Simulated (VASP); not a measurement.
Level of theory: PBEsol GGA, VASP's PBE PAW potentials (set 64) (plane waves; VASP 6.6.1).

Input for VASP

### KPOINTS
```
K-points
0
G
  3 4 1
0 0 0
```

File POSCAR:
```
ZnS(110) slab
1
    6.5604834860     0.0000000000     0.0000000000
    0.0000000000     6.2083290833     0.0000000000
    0.0000000000     0.0000000000    24.3423979717
Zn S
10 10
Direct
  0.1148339168   0.0318936958   0.3625686273
  0.8851660832   0.5318936958   0.3625686273
  0.6708747260   0.9874853141   0.4198631544
  0.3291252740   0.4874853141   0.4198631544
  0.1687493715   0.9912034345   0.5000000000
  0.8312506285   0.4912034345   0.5000000000
  0.6708747260   0.9874853141   0.5801368456
  0.3291252740   0.4874853141   0.5801368456
  0.1148339168   0.0318936958   0.6374313727
  0.8851660832   0.5318936958   0.6374313727
  0.1790571206   0.3734536787   0.3395426290
  0.8209428794   0.8734536787   0.3395426290
  0.6656587595   0.3653691928   0.4221026413
  0.3343412405   0.8653691928   0.4221026413
  0.1678629966   0.3673928027   0.5000000000
  0.8321370034   0.8673928027   0.5000000000
  0.6656587595   0.3653691928   0.5778973587
  0.3343412405   0.8653691928   0.5778973587
  0.1790571206   0.3734536787   0.6604573710
  0.8209428794   0.8734536787   0.6604573710
```

### INCAR
```
# general
SYSTEM  = ZnS(110) slab
PREC    = Normal
ENCUT   = 400
LREAL   = Auto   # projection in real space or not
LASPH   = .TRUE.   # aspherical one-centre terms

# electronic loop
EDIFF   = 1E-6
NELM    = 100
NELMIN  = 4
ALGO    = Normal   # blocked Davidson
LMAXMIX = 4

# smearing
ISMEAR  = 0   # Gaussian
SIGMA   = 0.05   # width (eV)

# functional
GGA     = PS

# output
LWAVE   = .FALSE.
LCHARG  = .FALSE.
LORBIT  = 11
LVHAR   = .TRUE.

# other
LDIPOL  = .TRUE.
IDIPOL  = 3
DIPOL   = 0.5 0.5 0.5
```

POTCAR, in this order: Zn S (PBE.64 set). Program: vasp_std. Read from the step before: WAVECAR.

Problem. Estimate the energy per atom (σ→0), band gap (on the k-mesh).

Solution. 
| Item | Value |
|---|---|
| energy per atom (σ→0) | -3.670 eV/atom |
| band gap (on the k-mesh) | 2.62 eV |

**OSZICAR**
```
       N       E                     dE             d eps       ncg     rms          rms(c)
DAV:   1    -0.733905946217E+02   -0.73391E+02   -0.28697E-05  1628   0.973E-02    0.148E-02
DAV:   2    -0.733905934696E+02    0.11521E-05   -0.18831E-05  1568   0.708E-02    0.778E-03
DAV:   3    -0.733905933053E+02    0.16430E-06   -0.64082E-06  1504   0.137E-02    0.425E-03
DAV:   4    -0.733905933143E+02   -0.89931E-08   -0.12538E-06   880   0.133E-02
   1 F= -.73390593E+02 E0= -.73390593E+02  d E =-.361102E-16
```

The cell is a thin slab with vacuum, built from ZnS (wurtzite, the high-temperature form): (110) face.
